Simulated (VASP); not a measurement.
OSZICAR of a VASP run on ZrN (rock salt):

**OSZICAR**
```
       N       E                     dE             d eps       ncg     rms          rms(c)
DAV:   1     0.128150304085E+03    0.12815E+03   -0.96828E+03  2896   0.142E+03
DAV:   2    -0.180465098899E+02   -0.14620E+03   -0.13917E+03  3372   0.369E+02
DAV:   3    -0.244989302544E+02   -0.64524E+01   -0.63982E+01  3992   0.755E+01
DAV:   4    -0.247558976874E+02   -0.25697E+00   -0.25677E+00  3848   0.137E+01
DAV:   5    -0.247618232194E+02   -0.59255E-02   -0.59288E-02  3976   0.184E+00    0.237E+01
DAV:   6    -0.216555466457E+02    0.31063E+01   -0.15785E+01  3524   0.325E+01    0.102E+01
DAV:   7    -0.215796098758E+02    0.75937E-01   -0.10386E+00  3772   0.825E+00    0.688E+00
DAV:   8    -0.215567157415E+02    0.22894E-01   -0.19528E-01  3360   0.407E+00    0.996E-01
DAV:   9    -0.215519651690E+02    0.47506E-02   -0.48329E-02  3796   0.145E+00    0.463E-01
DAV:  10    -0.215515578357E+02    0.40733E-03   -0.41732E-03  3332   0.728E-01    0.217E-01
DAV:  11    -0.215515415533E+02    0.16282E-04   -0.27486E-04  3348   0.198E-01    0.358E-02
DAV:  12    -0.215515373118E+02    0.42415E-05   -0.64752E-06  4164   0.263E-02    0.111E-02
DAV:  13    -0.215515371923E+02    0.11954E-06   -0.71988E-07  3396   0.947E-03    0.116E-03
DAV:  14    -0.215515371820E+02    0.10308E-07   -0.36334E-08  1976   0.210E-03
   1 F= -.21551537E+02 E0= -.21551537E+02  d E =0.000000E+00
```

Task: Which electronic solver shows in the log?

Result: It is blocked Davidson (ALGO = Normal, or the opening steps of other solvers). The INCAR had ALGO = Normal.

Task: Can the final energy be trusted as converged?

Result: Self-consistency was reached. It stopped with EDIFF = 1E-7, NELM = 100 (PBEsol GGA, plane waves, VASP's PBE PAW potentials (set 64)).

The compound is ZrN in the rock salt structure. It was relaxed first. The electron count is odd and the run is not spin-polarised, which forces a metal.
